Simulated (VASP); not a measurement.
## WSeS: single point with PBEsol+D3(BJ)

The system is WSeS, a slab with vacuum.

```
S W Se
1.0
     3.18122    0.00000    0.00000
    -1.59061    2.75502    0.00000
     0.00000    0.00000   25.98000
S W Se
1 1 1
Direct
  0.66667 0.33333 0.29748
  0.33333 0.66667 0.35676
  0.66667 0.33333 0.42248
```

The cell was built by a generator and needn't be a form met in nature.

- Program: VASP 6.6.1
- Task: single point
- Functional: PBEsol
- Dispersion: D3(BJ)
- Potentials or basis: VASP PAW PBE potentials, release 64 (S, W_sv, Se)
- Cutoff: 520 eV
- k mesh: 12 × 12 × 1
- Occupations: gaussian, width 0.04 eV
- Spin: no spin polarisation

```yaml
Largest_force: 0.161 eV/Å
Band_gap_on_the_k_mesh: 1.81 eV, indirect (least direct gap 1.93 eV)
Dispersion_energy_per_atom: -0.273 eV
```

Forces in eV/Å, atoms in the order of the input:
```
S    0.000  0.000 -0.037
W    0.000  0.000 -0.124
Se   0.000  0.000  0.161
```

Levels at points of the mesh, in eV from the valence-band top:
| k point | band 9 | band 10 | band 11 | band 12 | band 13 | band 14 | band 15 | band 16 | band 17 | band 18 |
| --- | --- | --- | --- | --- | --- | --- | --- | --- | --- | --- |
| (0.00, 0.00, 0.00) | -2.66 | -2.38 | -1.18 | -1.18 | -0.23 | 3.10 | 3.10 | 3.40 | 3.40 | 4.57 |
| (0.50, 0.00, 0.00) | -4.38 | -3.23 | -2.24 | -0.97 | -0.87 | 2.91 | 3.13 | 3.97 | 4.79 | 4.99 |

Run time: 88 s on 1 thread of AMD EPYC 9R14 (Zen 4) (shared host), peak memory 0.34 GiB.

Caveat: the PAW data sets were made with another functional, which shifts forces and pressure a little; spin-orbit coupling is left out, which moves the levels of the heavy elements. Expect the measured gap to be larger: semilocal functionals such as PBEsol lack the derivative discontinuity.
